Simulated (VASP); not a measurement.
VASP runs on CuAu (space group P4/mmm) share one base input (PBE GGA, plane waves, VASP's PBE PAW potentials (set 64)) and change the settings named in each case.

**INCAR**
```
# general
SYSTEM  = CuAu
PREC    = Accurate
ENCUT   = 300
LREAL   = .FALSE.   # projection in real space or not
LASPH   = .TRUE.   # aspherical one-centre terms

# electronic loop
EDIFF   = 1E-6
NELM    = 100
ALGO    = Normal   # blocked Davidson
LMAXMIX = 6   # l cut-off of mixed one-centre charges

# smearing
ISMEAR  = 0   # Gaussian
SIGMA   = 0.1   # width (eV)

# functional
GGA     = PE   # PBE

# ions
ISIF    = 2

# output
LWAVE   = .FALSE.
LCHARG  = .FALSE.
```

POSCAR:
```
CuAu
1
    2.8507000000     0.0000000000     0.0000000000
    0.0000000000     2.8507000000     0.0000000000
    0.0000000000     0.0000000000     3.5816100000
Cu Au
1 1
Direct
  0.5000000000   0.5000000000   0.5000000000
  0.0000000000   0.0000000000   0.0000000000
```

**KPOINTS**
```
kpoints
0
G
 9 9 8
```

POTCAR, in this order: Cu Au (PBE.64 set). Program: vasp_std.

| change | E(σ→0) (eV/atom) | pressure (GPa) | −TS (eV) |
|---|---|---|---|
| base run | -3.5295 | 2.89 | -0.0029 |
| SIGMA = 0.3, KPOINTS 8×8×6 Γ-centred mesh | (withheld) | (withheld) | (withheld) |
| NBANDS = 13 | -3.5295 | 2.89 | -0.0029 |
| KPOINTS 6×6×5 Γ-centred mesh | (withheld) | (withheld) | (withheld) |
| ISPIN = 2, another spin-polarised start | -3.5295 | 2.89 | -0.0029 |
| ENCUT = 600 | -3.5262 | 4.39 | -0.0029 |
| IVDW = 10 | -4.4760 | -8.76 | -0.0029 |

Question: Some entries are withheld; supply them.

Answer: 
- KPOINTS 6×6×5 Γ-centred mesh, E(σ→0) (eV/atom): -3.5113
- KPOINTS 6×6×5 Γ-centred mesh, pressure (GPa): 3.28
- KPOINTS 6×6×5 Γ-centred mesh, −TS (eV): -0.0046
- SIGMA = 0.3, KPOINTS 8×8×6 Γ-centred mesh, E(σ→0) (eV/atom): -3.5258
- SIGMA = 0.3, KPOINTS 8×8×6 Γ-centred mesh, pressure (GPa): 3.51
- SIGMA = 0.3, KPOINTS 8×8×6 Γ-centred mesh, −TS (eV): -0.0288

Energies of different potentials or functionals have different zeros.

The structure comes from a computed database's CuAu entry; how it stands against other phases isn't given here. The cell was not relaxed at this level.
